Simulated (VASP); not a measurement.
All values below come from PBE GGA, VASP's PBE PAW potentials (set 64) (plane waves; VASP 6.6.1).

VASP input:

### INCAR
```
# general
SYSTEM =Si2W
PREC   =Accurate
ENCUT  =300   # plane-wave cut-off (eV)
LREAL  =.FALSE.
LASPH  =.TRUE.
NBANDS =43

# electronic loop
EDIFF  =1E-6   # SCF stop (eV)
NELM   =100
ALGO   =Normal   # blocked Davidson
LMAXMIX=6

# smearing
ISMEAR =-1
SIGMA  =0.1   # width (eV)

# functional
GGA    =PE

# ions
ISIF   =2   # forces and stress, cell fixed

# output
LWAVE  =.FALSE.
LCHARG =.FALSE.
```

File KPOINTS:
```
K-points
0
G
 10 10 10
0 0 0
```

### POSCAR
```
Si2W
1
   -1.5848620000     1.5848620000     3.8464160000
    1.5848620000    -1.5848620000     3.8464160000
    1.5848620000     1.5848620000    -3.8464160000
Si W
2 1
Direct
  0.3349900000   0.3349900000   0.0000000000
  0.6650100000   0.6650100000   0.0000000000
  0.0000000000   0.0000000000   0.0000000000
```

POTCAR, in this order: Si W_sv (PBE.64 set). Program: vasp_std.

The resulting files:

**OUTCAR**
```
 ion  position               nearest neighbor table
   1  0.335  0.335  0.000-   2 2.54   3 2.58   3 2.58   3 2.58   3 2.58   3 2.58   2 2.59   2 2.59
                             2 2.59   2 2.59
   2  0.665  0.665  0.000-   1 2.54   3 2.58   3 2.58   3 2.58   3 2.58   3 2.58   1 2.59   1 2.59
                             1 2.59   1 2.59
   3  0.000  0.000  0.000-   2 2.58   2 2.58   2 2.58   1 2.58   2 2.58   1 2.58   1 2.58   1 2.58
                             1 2.58   2 2.58
  LATTYP: Found a body centered tetragonal cell.
 ALAT       =     3.1697240000
 C/A-ratio  =     2.4269721906
 Subroutine PRICEL returns:
 Original cell was already a primitive cell.
 Subroutine GETGRP returns: Found 16 space group operations
The static configuration has the point symmetry D_4h.
The dynamic configuration has the point symmetry D_4h.
 Subroutine INISYM returns: Found 16 space group operations
 Subroutine IBZKPT returns following result:
 Found    102 irreducible k-points:

 Following reciprocal coordinates:
            Coordinates               Weight
  0.000000  0.000000  0.000000      1.000000
  0.100000 -0.000000  0.000000      8.000000
  0.200000 -0.000000  0.000000      8.000000
  0.300000  0.000000 -0.000000      8.000000
...
```

OSZICAR:
```
       N       E                     dE             d eps       ncg     rms          rms(c)
DAV:   1     0.116247676876E+03    0.11625E+03   -0.54261E+03  8892   0.354E+02
DAV:   2    -0.203220903801E+02   -0.13657E+03   -0.12960E+03  9843   0.133E+02
DAV:   3    -0.254867402767E+02   -0.51646E+01   -0.51117E+01 10534   0.258E+01
DAV:   4    -0.255047593504E+02   -0.18019E-01   -0.18016E-01 10032   0.153E+00
DAV:   5    -0.255047985440E+02   -0.39194E-04   -0.39192E-04 10299   0.694E-02    0.278E+01
DAV:   6    -0.247907031991E+02    0.71410E+00   -0.14248E+00  9769   0.530E+00    0.105E+01
DAV:   7    -0.247059358897E+02    0.84767E-01   -0.87583E-02  9465   0.873E-01    0.480E+00
DAV:   8    -0.246862053589E+02    0.19731E-01   -0.24829E-02 10136   0.692E-01    0.416E-01
DAV:   9    -0.246858299013E+02    0.37546E-03   -0.54504E-04  9796   0.111E-01    0.201E-01
DAV:  10    -0.246857166363E+02    0.11326E-03   -0.11233E-04 10215   0.409E-02    0.554E-02
DAV:  11    -0.246857157559E+02    0.88039E-06   -0.11937E-05  9919   0.105E-02    0.176E-02
DAV:  12    -0.246857152557E+02    0.50026E-06   -0.27417E-07  6392   0.199E-03
   1 F= -.24685715E+02 E0= -.24680284E+02  d E =-.108618E-01
```

File OUTCAR:
```
------------------------ aborting loop because EDIFF is reached ----------------------------------------
  FORCE on cell =-STRESS in cart. coord.  units (eV):
  Direction    XX          YY          ZZ          XY          YZ          ZX
  --------------------------------------------------------------------------------------
  Total        3.2598160      3.2598160      4.1846698      0.0000000      0.0000000      0.0000000
  in kB      135.1464114    135.1464114    173.4892720      0.0000000      0.0000000      0.0000000
  external PRESSURE =     147.9273649 kB  Pullay stress =       0.0000000 kB
  volume of cell :       38.65
      direct lattice vectors                 reciprocal lattice vectors
    -1.584862000  1.584862000  3.846416000     0.000000000  0.315484881  0.129991140
     1.584862000 -1.584862000  3.846416000     0.315484881  0.000000000  0.129991140
     1.584862000  1.584862000 -3.846416000     0.315484881  0.315484881  0.000000000
 POSITION                                       TOTAL-FORCE (eV/Angst)
 -----------------------------------------------------------------------------------
      0.00000      0.00000      2.57702         0.000000      0.000000     -0.245802
      0.00000      0.00000      5.11581        -0.000000     -0.000000      0.245802
      0.00000      0.00000      0.00000        -0.000000     -0.000000      0.000000
 -----------------------------------------------------------------------------------
    total drift:                               -0.000000      0.000000      0.000000
  FREE ENERGIE OF THE ION-ELECTRON SYSTEM (eV)
  ---------------------------------------------------
  free  energy   TOTEN  =       -24.6857152557 eV

  energy  without entropy=      -24.6748534080  energy(sigma->0) =      -24.68028433
```
(Selected blocks of OUTCAR.)

At this cut-off the stress carries a Pulay error, which pulls relaxed volumes low.

The structure comes from a computed database's Si2W entry; how it stands against other phases isn't given here. The cell was scaled from that entry's and is compressed, which is the main cause of the large positive pressure; it was not relaxed at this level. The run is one of a series of settings (NBANDS = 43 against the base run), some of them coarse on purpose.
